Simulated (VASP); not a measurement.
# Ga20As20H3N in VASP: further runs

The runs below take Ga20As20H3N through single point, with PBE+D3(BJ), optB86b-vdW, rev-vdW-DF2.

All numbers are computed with VASP 6.6.1; they aren't measurements. Logs are shortened: lines on timing, memory, paths and dates and some standing lists are left out, and cuts for length are marked.

**1. The slab as given**

The cell holds a slab with vacuum, 44 atoms: a = 7.995 Å, b = 11.306 Å, c = 23.495 Å, α = 90.00°, β = 90.00°, γ = 90.00°.

The cell was built by a generator and needn't be a form met in nature.

**2. Single point, PBE+D3(BJ)**

INCAR reads:

```
SYSTEM = Ga20As20H3N
PREC = Accurate
ENCUT = 400
EDIFF = 1E-7
ISMEAR = 0
SIGMA = 0.03
LREAL = Auto
LASPH = .True.
NELM = 60
ALGO = Fast
ISIF = 2
LWAVE = .False.
LCHARG = .False.
GGA = PE
IVDW = 12
ISYM = 0
```

KPOINTS reads:

```
Automatic mesh
0
Gamma
  3 2 1
  0 0 0
```

POSCAR reads:

```
Ga20As20H3N
1.0
    7.9945492681      0.0000000000      0.0000000000
    0.0000000000     11.3060000000      0.0000000000
    0.0000000000      0.0000000000     23.4945492681
Ga As N H
20 20 1 3
Direct
    0.0000000000      0.0000000000      0.1064000000
    0.7499000000      0.2234000000      0.1989000000
    0.2502000000      0.2234000000      0.1989000000
    0.5000000000      0.0000000000      0.1064000000
    0.5000000000      0.9706000000      0.2744000000
    0.2518000000      0.2198000000      0.3695000000
    0.7482000000      0.2197000000      0.3695000000
    0.0000000000      0.9706000000      0.2744000000
    0.0000000000      0.0060000000      0.4298000000
    0.5000000000      0.0051000000      0.4298000000
    0.0000000000      0.5000000000      0.1064000000
    0.7503000000      0.7225000000      0.1992000000
    0.2497000000      0.7225000000      0.1992000000
    0.5000000000      0.5000000000      0.1064000000
    0.5000000000      0.4723000000      0.2745000000
    0.2500000000      0.7168000000      0.3725000000
    0.7500000000      0.7167000000      0.3725000000
    0.0000000000      0.4713000000      0.2752000000
    0.0000000000      0.5073000000      0.4322000000
    0.5000000000      0.4892000000      0.4402000000
    0.0000000000      0.3494000000      0.1871000000
    0.5000000000      0.3496000000      0.1867000000
    0.7500000000      0.1250000000      0.1064000000
    0.2500000000      0.1250000000      0.1064000000
    0.5000000000      0.3470000000      0.3608000000
    0.0000000000      0.3453000000      0.3625000000
    0.2499000000      0.0963000000      0.2825000000
    0.7502000000      0.0963000000      0.2825000000
    0.7496000000      0.1101000000      0.4619000000
    0.2504000000      0.1101000000      0.4619000000
    0.0000000000      0.8486000000      0.1866000000
    0.5000000000      0.8485000000      0.1867000000
    0.7500000000      0.6250000000      0.1064000000
    0.2500000000      0.6250000000      0.1064000000
    0.5000000000      0.8433000000      0.3615000000
    0.0000000000      0.8440000000      0.3615000000
    0.2497000000      0.5975000000      0.2835000000
    0.7503000000      0.5975000000      0.2834000000
    0.7488000000      0.6094000000      0.4637000000
    0.2512000000      0.6094000000      0.4636000000
    0.5000000000      0.3609000000      0.5068000000
    0.3971000000      0.3062000000      0.5041000000
    0.5000000000      0.3997000000      0.5461000000
    0.6030000000      0.3063000000      0.5041000000
```

Potentials or basis: VASP PAW PBE potentials, release 64 (Ga_d, As, N, H).

The run is started by

```sh
$ cat potpaw_PBE.64/Ga_d/POTCAR potpaw_PBE.64/As/POTCAR potpaw_PBE.64/N/POTCAR potpaw_PBE.64/H/POTCAR > POTCAR
$ mpirun -np 8 vasp_std > vasp.out
```

OUTCAR:

```text
SYSTEM = Ga20As20H3N
   PREC = Accurate
   ENCUT = 400
   EDIFF = 1E-7
   ISMEAR = 0
   LREAL = Auto
   LASPH = .True.
   NELM = 60
   ISIF = 2
   GGA = PE
   IVDW = 12
   ISYM = 0
 IVDW          = 12

 ion  position               nearest neighbor table
   1  0.000  0.000  0.106-  23 2.45  24 2.45  31 2.55
   2  0.750  0.223  0.199-  28 2.43  23 2.44  21 2.47  22 2.47
   3  0.250  0.223  0.199-  27 2.43  24 2.44  22 2.47  21 2.47
   4  0.500  0.000  0.106-  23 2.45  24 2.45  32 2.55
   5  0.500  0.971  0.274-  27 2.46  28 2.46  32 2.48  35 2.50
   6  0.252  0.220  0.370-  25 2.46  26 2.47  27 2.48  30 2.50
   7  0.748  0.220  0.370-  25 2.46  26 2.47  28 2.47  29 2.50
   8  0.000  0.971  0.274-  28 2.46  27 2.46  31 2.48  36 2.50
   9  0.000  0.006  0.430-  36 2.44  30 2.44  29 2.44
  10  0.500  0.005  0.430-  35 2.43  30 2.44  29 2.44
  11  0.000  0.500  0.106-  33 2.45  34 2.45  21 2.55
  12  0.750  0.722  0.199-  38 2.43  33 2.44  31 2.47  32 2.47
  13  0.250  0.722  0.199-  37 2.43  34 2.44  31 2.47  32 2.47
  14  0.500  0.500  0.106-  33 2.45  34 2.45  22 2.54
  15  0.500  0.472  0.275-  38 2.46  37 2.46  25 2.47  22 2.49
  16  0.250  0.717  0.373-  40 2.46  35 2.47  36 2.48  37 2.49
  17  0.750  0.717  0.373-  39 2.46  35 2.47  36 2.48  38 2.49
  18  0.000  0.471  0.275-  38 2.46  37 2.46  21 2.49  26 2.50
  19  0.000  0.507  0.432-  40 2.43  39 2.43  26 2.46
  20  0.500  0.489  0.440-  41 2.13  25 2.46  40 2.47  39 2.47
  21  0.000  0.349  0.187-   2 2.47   3 2.47  18 2.49  11 2.55
  22  0.500  0.350  0.187-   3 2.47   2 2.47  15 2.49  14 2.54
  23  0.750  0.125  0.106-   2 2.44   1 2.45   4 2.45
  24  0.250  0.125  0.106-   3 2.44   1 2.45   4 2.45
  25  0.500  0.347  0.361-   6 2.46   7 2.46  20 2.46  15 2.47
  26  0.000  0.345  0.362-  19 2.46   6 2.47   7 2.47  18 2.50
  27  0.250  0.096  0.282-   3 2.43   8 2.46   5 2.46   6 2.48
  28  0.750  0.096  0.282-   2 2.43   8 2.46   5 2.46   7 2.47
  29  0.750  0.110  0.462-  10 2.44   9 2.44   7 2.50
  30  0.250  0.110  0.462-  10 2.44   9 2.44   6 2.50
  31  0.000  0.849  0.187-  12 2.47  13 2.47   8 2.48   1 2.55
  32  0.500  0.849  0.187-  12 2.47  13 2.47   5 2.48   4 2.55
  33  0.750  0.625  0.106-  12 2.44  11 2.45  14 2.45
  34  0.250  0.625  0.106-  13 2.44  11 2.45  14 2.45
  35  0.500  0.843  0.361-  10 2.43  16 2.47  17 2.47   5 2.50
  36  0.000  0.844  0.361-   9 2.44  16 2.48  17 2.48   8 2.50
  37  0.250  0.597  0.283-  13 2.43  15 2.46  18 2.46  16 2.49
  38  0.750  0.597  0.283-  12 2.43  15 2.46  18 2.46  17 2.49
  39  0.749  0.609  0.464-  19 2.43  17 2.46  20 2.47
  40  0.251  0.609  0.464-  19 2.43  16 2.46  20 2.47
  41  0.500  0.361  0.507-  43 1.02  44 1.03  42 1.03  20 2.13
  42  0.397  0.306  0.504-  41 1.03
  43  0.500  0.400  0.546-  41 1.02
  44  0.603  0.306  0.504-  41 1.03

IMPORTANT INFORMATION: All symmetrisations will be switched off!
NOSYMM: (Re-)initialisation of all symmetry stuff for point group C_1.

----------------------------------------------------------------------------------------

                                     Primitive cell

  volume of cell :    2123.5871

  direct lattice vectors                    reciprocal lattice vectors
     7.994549268  0.000000000  0.000000000     0.125085226  0.000000000  0.000000000
     0.000000000 11.306000000  0.000000000     0.000000000  0.088448611  0.000000000
     0.000000000  0.000000000 23.494549268     0.000000000  0.000000000  0.042563064

  length of vectors
     7.994549268 11.306000000 23.494549268     0.125085226  0.088448611  0.042563064

  position of ions in fractional coordinates (direct lattice)
     0.000000000  0.000000000  0.106400000
     0.749900000  0.223400000  0.198900000
     0.250200000  0.223400000  0.198900000
     0.500000000  0.000000000  0.106400000
     0.500000000  0.970600000  0.274400000
     0.251800000  0.219800000  0.369500000
[... 36 lines left out ...]
     0.500000000  0.399700000  0.546100000
     0.603000000  0.306300000  0.504100000

  ion indices of the primitive-cell ions
   primitive index   ion index
                 1           1
                 2           2
                 3           3
                 4           4
                 5           5
                 6           6
[... 36 lines left out ...]
                43          43
                44          44

----------------------------------------------------------------------------------------

 KPOINTS: Automatic mesh

Automatic generation of k-mesh.
 Grid dimensions read from file:
 generate k-points for:    3    2    1

 Generating k-lattice:

  Cartesian coordinates                     Fractional coordinates (reciprocal lattice)
     0.041695075  0.000000000  0.000000000     0.333333333  0.000000000  0.000000000
     0.000000000  0.044224306  0.000000000     0.000000000  0.500000000  0.000000000
     0.000000000  0.000000000  0.042563064     0.000000000  0.000000000  1.000000000

  Length of vectors
[... 47 lines left out ...]
   EMIN   =  10.00;   EMAX   =-10.00  energy-range for DOS
   EFERMI =   0.00;   METHOD = LEGACY
   ISMEAR =     0;   SIGMA  =   0.03  broadening in eV -4-tet -1-fermi 0-gaus
   EFERMI_NEDOS =   21; number of points for ismear=-14 and -15
   IALGO  =     68    algorithm
   IMIX   =      4    mixing-type and parameters
     AMIX     =   0.40;   BMIX     =  1.00
     AMIX_MAG =   1.60;   BMIX_MAG =  1.00
  volume/ion in A,a.u.               =      48.26       325.70
  Fermi-wavevector in a.u.,A,eV,Ry     =   0.912713  1.724777 11.334257  0.833044
  Thomas-Fermi vector in A             =   2.037140
   LORBIT       =      0    0 simple, 1 ext, 2 COOP (PROOUT), +10 PAW based schemes
   GGA     = PE    functional components
   LHFCALC =     F    Hartree Fock is set to
   AEXX    =    0.0000 exact exchange contribution
   IVDW    =    12    specifies the selected vdW correction
   LEPSILON=     F    determine dielectric tensor
   LRPA    =     F    only Hartree local field effects (RPA)
 non-spin polarized calculation
 RMM-DIIS sequential band-by-band and
 Gauss-broadening in eV      SIGMA  =   0.03
  energy-cutoff  :      400.00
  volume of cell :     2123.59
 maximum number of plane-waves:     38616
 NGX is ok and might be reduce to    54
   NGX = 27   NGY = 37   NGZ = 77

 number of electron     367.9999880 magnetization

 Free energy of the ion-electron system (eV)
  ---------------------------------------------------
  ext. energy  EPLUGINS =         0.00000000
  ---------------------------------------------------
  free energy    TOTEN  =      -177.24220300 eV

  energy without entropy =     -177.24220300  energy(sigma->0) =     -177.24220300

 E-fermi :  -0.6480     XC(G=0):  -4.8491

 val. band max:       -0.7801014973   @ k =   0.0000   0.0000   0.0000
 cond. band min:      -0.5162463905   @ k =   0.0000   0.0000   0.0000
 fundamental gap:      0.2638551068
 Fermi energy:        -0.6480351849

 k-point     1 :       0.0000    0.0000    0.0000
  band No.  band energies     occupation
      1     -19.5786      2.00000
      2     -15.9666      2.00000
      3     -15.9232      2.00000
      4     -15.8783      2.00000
      5     -15.8651      2.00000
      6     -15.8426      2.00000
[... 188 lines left out ...]
    195       1.0806      0.00000
    196       1.3031      0.00000

 k-point     2 :       0.3333    0.0000    0.0000
  band No.  band energies     occupation
      1     -19.5787      2.00000
      2     -15.9640      2.00000
      3     -15.9263      2.00000
      4     -15.8786      2.00000
      5     -15.8627      2.00000
      6     -15.8428      2.00000
[... 188 lines left out ...]
    195       1.5279      0.00000
    196       1.5930      0.00000

 k-point     3 :       0.0000    0.5000    0.0000
  band No.  band energies     occupation
      1     -19.5786      2.00000
      2     -15.9666      2.00000
      3     -15.9232      2.00000
      4     -15.8783      2.00000
      5     -15.8651      2.00000
      6     -15.8426      2.00000
[... 188 lines left out ...]
    195       1.1712      0.00000
    196       1.2247      0.00000

 k-point     4 :       0.3333    0.5000    0.0000
  band No.  band energies     occupation
      1     -19.5787      2.00000
      2     -15.9640      2.00000
      3     -15.9263      2.00000
      4     -15.8786      2.00000
      5     -15.8627      2.00000
      6     -15.8428      2.00000
[... 188 lines left out ...]
    195       1.5554      0.00000
    196       1.6127      0.00000
 [bands above 196 left out]

------------------------ aborting loop because EDIFF is reached ----------------------------------------

 Edisp (eV)  -10.10008

 E8    (eV) :    -4.5994

  FORCE on cell =-STRESS in cart. coord.  units (eV):
  Direction    XX          YY          ZZ          XY          YZ          ZX
  --------------------------------------------------------------------------------------
  -------------------------------------------------------------------------------------
  Total      -4.18735    -8.76656    -0.85005     0.00336     0.10540    -0.00468
  in kB      -3.15922    -6.61408    -0.64134     0.00253     0.07952    -0.00353
  external pressure =       -3.47 kB  Pullay stress =        0.00 kB

 VOLUME and BASIS-vectors are now :
 -----------------------------------------------------------------------------
  energy-cutoff  :      400.00
  volume of cell :     2123.59
      direct lattice vectors                 reciprocal lattice vectors
     7.994549268  0.000000000  0.000000000     0.125085226  0.000000000  0.000000000
     0.000000000 11.306000000  0.000000000     0.000000000  0.088448611  0.000000000
     0.000000000  0.000000000 23.494549268     0.000000000  0.000000000  0.042563064

 POSITION                                       TOTAL-FORCE (eV/Angst)
 -----------------------------------------------------------------------------------
      0.00000      0.00000      2.49982         0.000004      0.385595      1.278928
      5.99511      2.52576      4.67307        -0.005291      0.002723      0.011386
      2.00024      2.52576      4.67307        -0.000431      0.002377      0.011273
      3.99727      0.00000      2.49982        -0.000130      0.383094      1.277218
      3.99727     10.97360      6.44690         0.003070      0.004109     -0.005494
      2.01303      2.48506      8.68124         0.001372     -0.003353     -0.011167
[... 36 lines left out ...]
      3.99727      4.51901     12.83037        -0.001373      0.065328      0.103389
      4.82071      3.46303     11.84360         0.087799     -0.057076     -0.026431
 -----------------------------------------------------------------------------------
    total drift:                               -0.001168      0.011517     -0.049845

  FREE ENERGIE OF THE ION-ELECTRON SYSTEM (eV)
  ---------------------------------------------------
  free  energy   TOTEN  =      -187.3422783650 eV

  energy  without entropy=     -187.3422783650  energy(sigma->0) =     -187.34227836
```

Run time: 8.5 min. Hardware: 8 MPI ranks of Intel Xeon Platinum 8559C (Emerald Rapids), shared host; peak memory 0.52 GiB.

What came out:

| Quantity | Value |
| --- | --- |
| Free energy | -187.3423 eV |
| Largest force | 1.375 eV/Å |
| Band gap on the k mesh | 0.26 eV, direct |
| Dispersion energy per atom | -0.230 eV |

Forces on the atoms (eV/Å):
```
Ga   0.000  0.386  1.279
Ga  -0.005  0.003  0.011
Ga   0.000  0.002  0.011
Ga   0.000  0.383  1.277
Ga   0.003  0.004 -0.005
Ga   0.001 -0.003 -0.011
Ga  -0.001  0.005 -0.011
Ga   0.003 -0.001 -0.011
Ga   0.000 -0.014  0.002
Ga   0.000 -0.013 -0.004
Ga   0.000  0.376  1.270
Ga  -0.003  0.011  0.004
Ga   0.003  0.003  0.015
Ga   0.000  0.381  1.266
Ga  -0.001 -0.007 -0.007
Ga  -0.002  0.002 -0.012
Ga   0.002  0.000 -0.011
Ga   0.001  0.007 -0.014
Ga  -0.004 -0.008  0.001
Ga   0.002 -0.007 -0.003
As   0.004  0.000  0.009
As   0.003 -0.004  0.009
As   0.003 -0.382 -1.320
As  -0.003 -0.382 -1.321
As   0.004  0.004 -0.024
As  -0.004  0.002  0.009
As  -0.002  0.009 -0.001
As  -0.004  0.006 -0.004
As   0.006  0.011  0.043
As  -0.006  0.012  0.041
As   0.000 -0.003  0.003
As   0.000 -0.015 -0.001
As  -0.001 -0.381 -1.295
As   0.001 -0.381 -1.294
As   0.003 -0.013  0.008
As  -0.002 -0.006  0.003
As   0.001 -0.005 -0.013
As  -0.002 -0.005  0.012
As  -0.004  0.009  0.022
As   0.005  0.012  0.035
N    0.001  0.052 -0.020
H   -0.087 -0.056 -0.025
H   -0.001  0.065  0.103
H    0.088 -0.057 -0.026
```

Caveat: the cutoff is under 1.25 times the usual one of these potentials, so pressure, stress and relaxed cells hold a basis-set (Pulay) error. A hybrid or GW would open this gap; PBE tends to underestimate it.

**3. Single point, optB86b-vdW**

INCAR, as its differences from that of step 2:

```diff
@@ -13,4 +13,7 @@
 LCHARG = .False.
-GGA = PE
-IVDW = 12
+GGA = MK
+LUSE_VDW = .True.
+AGGAC = 0.0
+PARAM1 = 0.1234
+PARAM2 = 1.0
 ISYM = 0
```

KPOINTS is that of step 2.

POSCAR is that of step 2.

Potentials or basis: VASP PAW PBE potentials, release 64 (Ga_d, As, N, H).

The run is started by

```sh
$ cat potpaw_PBE.64/Ga_d/POTCAR potpaw_PBE.64/As/POTCAR potpaw_PBE.64/N/POTCAR potpaw_PBE.64/H/POTCAR > POTCAR
$ mpirun -np 8 vasp_std > vasp.out
```

Wall time 13 min (8 MPI ranks of Intel Xeon Platinum 8559C (Emerald Rapids), shared host); peak memory 0.95 GiB.

The run converged. Its results:

- Free energy: -76.9750 eV
- Largest force: 1.375 eV/Å
- Band gap on the k mesh: 0.22 eV, direct

Forces on the atoms (eV/Å):
```
Ga   0.000  0.382  1.212
Ga  -0.006  0.000 -0.004
Ga   0.000  0.000 -0.004
Ga   0.000  0.380  1.210
Ga   0.003  0.003 -0.009
Ga   0.001 -0.011  0.011
Ga   0.000 -0.002  0.011
Ga   0.003 -0.004 -0.013
Ga   0.000 -0.011  0.040
Ga   0.000 -0.012  0.036
Ga   0.000  0.372  1.202
Ga  -0.003  0.009 -0.012
Ga   0.003  0.002 -0.001
Ga   0.000  0.378  1.200
Ga  -0.001 -0.009 -0.010
Ga  -0.006  0.001  0.012
Ga   0.006 -0.001  0.013
Ga   0.001  0.006 -0.018
Ga  -0.003 -0.004  0.043
Ga   0.002 -0.015  0.043
As   0.004 -0.009 -0.012
As   0.003 -0.011 -0.012
As   0.003 -0.364 -1.326
As  -0.003 -0.364 -1.326
As   0.004 -0.001 -0.012
As  -0.004 -0.007  0.020
As  -0.002  0.007  0.007
As  -0.004  0.004  0.005
As   0.024 -0.003  0.063
As  -0.024 -0.002  0.061
As   0.000 -0.012 -0.018
As   0.000 -0.024 -0.022
As  -0.001 -0.363 -1.300
As   0.001 -0.363 -1.299
As   0.003 -0.024  0.017
As  -0.002 -0.020  0.012
As   0.001 -0.007 -0.003
As  -0.002 -0.008  0.021
As  -0.005  0.014  0.055
As   0.006  0.017  0.069
N    0.001  0.144 -0.146
H   -0.172 -0.095 -0.016
H   -0.001  0.121  0.214
H    0.172 -0.096 -0.017
```

Levels at points of the mesh, in eV from the valence-band top:
| k point | band 180 | band 181 | band 182 | band 183 | band 184 | band 185 | band 186 | band 187 | band 188 | band 189 |
| --- | --- | --- | --- | --- | --- | --- | --- | --- | --- | --- |
| (0.00, 0.00, 0.00) | -0.60 | -0.56 | -0.55 | -0.33 | 0.00 | 0.22 | 0.52 | 0.64 | 0.77 | 0.92 |
| (0.00, 0.50, 0.00) | -0.52 | -0.51 | -0.49 | -0.48 | -0.47 | 0.57 | 0.61 | 0.90 | 0.92 | 1.17 |

Caveat: the cutoff is under 1.25 times the usual one of these potentials, so pressure, stress and relaxed cells hold a basis-set (Pulay) error; the PAW data sets were made with another functional, which shifts forces and pressure a little.

**4. Single point, rev-vdW-DF2**

INCAR, as its differences from that of step 3:

```diff
@@ -17,3 +17,4 @@
 PARAM1 = 0.1234
-PARAM2 = 1.0
+PARAM2 = 0.711357
+ZAB_VDW = -1.8867
 ISYM = 0
```

KPOINTS is that of step 3.

POSCAR is that of step 3.

The run is started by

```sh
$ cat potpaw_PBE.64/Ga_d/POTCAR potpaw_PBE.64/As/POTCAR potpaw_PBE.64/N/POTCAR potpaw_PBE.64/H/POTCAR > POTCAR
$ mpirun -np 8 vasp_std > vasp.out
```

It took 11 min on 8 MPI ranks of Intel Xeon Platinum 8559C (Emerald Rapids), shared host; peak memory 0.97 GiB.

It converged, with:

```
Free energy            : -86.9249 eV
Largest force          : 1.379 eV/Å
Band gap on the k mesh : 0.20 eV, direct
```

Forces in eV/Å, atoms in the order of the input:
```
Ga   0.000  0.372  1.182
Ga  -0.006  0.004 -0.005
Ga   0.000  0.004 -0.005
Ga   0.000  0.370  1.179
Ga   0.003  0.002 -0.008
Ga  -0.001 -0.005  0.009
Ga   0.001  0.003  0.009
Ga   0.003 -0.004 -0.012
Ga   0.000 -0.020  0.066
Ga   0.000 -0.023  0.061
Ga   0.000  0.361  1.171
Ga  -0.002  0.014 -0.014
Ga   0.003  0.006 -0.003
Ga   0.000  0.367  1.170
Ga  -0.001 -0.009 -0.008
Ga  -0.005  0.009  0.013
Ga   0.005  0.007  0.014
Ga   0.001  0.005 -0.017
Ga  -0.003 -0.014  0.065
Ga   0.002 -0.015  0.057
As   0.004 -0.010 -0.014
As   0.003 -0.013 -0.014
As   0.003 -0.355 -1.332
As  -0.003 -0.355 -1.332
As   0.004  0.000 -0.015
As  -0.004 -0.008  0.019
As  -0.002  0.008  0.005
As  -0.004  0.005  0.003
As   0.023  0.003  0.078
As  -0.023  0.004  0.076
As   0.000 -0.014 -0.020
As   0.000 -0.026 -0.024
As  -0.001 -0.354 -1.306
As   0.001 -0.354 -1.305
As   0.003 -0.027  0.018
As  -0.002 -0.023  0.014
As   0.002 -0.007 -0.004
As  -0.003 -0.008  0.020
As  -0.005  0.018  0.069
As   0.006  0.021  0.082
N    0.001  0.127 -0.116
H   -0.166 -0.091 -0.014
H   -0.001  0.117  0.203
H    0.166 -0.092 -0.015
```

Levels at points of the mesh, in eV from the valence-band top:
| k point | band 182 | band 183 | band 184 | band 185 | band 186 | band 187 |
| --- | --- | --- | --- | --- | --- | --- |
| (0.00, 0.00, 0.00) | -0.55 | -0.33 | 0.00 | 0.20 | 0.49 | 0.63 |
| (0.00, 0.50, 0.00) | -0.49 | -0.48 | -0.47 | 0.55 | 0.59 | 0.88 |

Caveat: the cutoff is under 1.25 times the usual one of these potentials, so pressure, stress and relaxed cells hold a basis-set (Pulay) error; the PAW data sets were made with another functional, which shifts forces and pressure a little.

**5. Overview**

| level | gap on the mesh (eV) | largest force (eV/Å) |
| --- | --- | --- |
| PBE+D3(BJ) | 0.26 | 1.37 |
| optB86b-vdW | 0.22 | 1.38 |
| rev-vdW-DF2 | 0.20 | 1.38 |

Alike in all rows: task single point; potentials or basis VASP PAW PBE potentials, release 64 (Ga_d, As, N, H); no spin polarisation; cell as given; k mesh 3 × 2 × 1; cutoff (eV) 400; smearing gaussian 0.03 eV.

On the cell as given the gap runs from 0.20 eV (rev-vdW-DF2) to 0.26 eV (PBE+D3(BJ)).

Caveats: the cutoff is under 1.25 times the usual one of these potentials, so pressure, stress and relaxed cells hold a basis-set (Pulay) error; the PAW data sets were made with another functional, which shifts forces and pressure a little (some runs).

Absolute energies hang on the potentials; compare differences alone.
